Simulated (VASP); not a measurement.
Elastic constants (GPa) of a crystal from PBEsol GGA, VASP's PBE PAW potentials (set 64) run with VASP:

```
       xx     yy    zz    yz    xz     xy
--  -----  -----  ----  ----  ----  -----
xx  995.2  180.4  -1.6   0.0  -1.9    0.0
yy  180.4  994.5  -1.1   0.0  -0.3    0.0
zz   -1.6   -1.1  10.4   0.0  -0.2    0.0
yz    0.0    0.0   0.0   2.8   0.0   -0.8
xz   -1.9   -0.3  -0.2   0.0   2.6    0.0
xy    0.0    0.0   0.0  -0.8   0.0  407.0
```

The crystal is graphite with near-rhombohedral (ABC) stacking, its layers in the xy plane. No dispersion correction was used, so the soft interlayer constants (zz, yz, xz), and the Reuss moduli they control, should not be taken as those of real graphite.

Question: Work out the Voigt, Reuss and Hill moduli, Young's modulus and Poisson's ratio.

Answer: All eigenvalues are positive (smallest 2.6 GPa), so the crystal is stable. K_V = (C11+C22+C33+2(C12+C13+C23))/9 = (2000.1 + 2×177.7)/9 = 261.7 GPa; G_V = (2000.1 − 177.7 + 3×412.4)/15 = 204.0 GPa. From the compliances, K_R = 10.2 GPa and G_R = 5.7 GPa. Hill: K = 135.9 GPa, G = 104.8 GPa, E = 9KG/(3K+G) = 250.2 GPa, ν = (3K−2G)/(2(3K+G)) = 0.193. K/G = 1.30, below Pugh's 1.75; universal anisotropy A^U = 198.60. With the Voigt and Reuss bounds this far apart, the Hill values and all that is derived from them are only formal averages.

Question: With a density of 2.12 g/cm³, what are the mean sound speeds?

Answer: v_l = √((K+4G/3)/ρ) = 11.41 km/s and v_t = √(G/ρ) = 7.03 km/s. These use the Hill moduli, so they too are only formal. The cell is monoclinic (space group C2/m).

The structure comes from a computed database's C entry (C2/m); how it stands against other phases isn't given here. It was relaxed first; a residual pressure of −0.44 GPa remained in the elastic run.
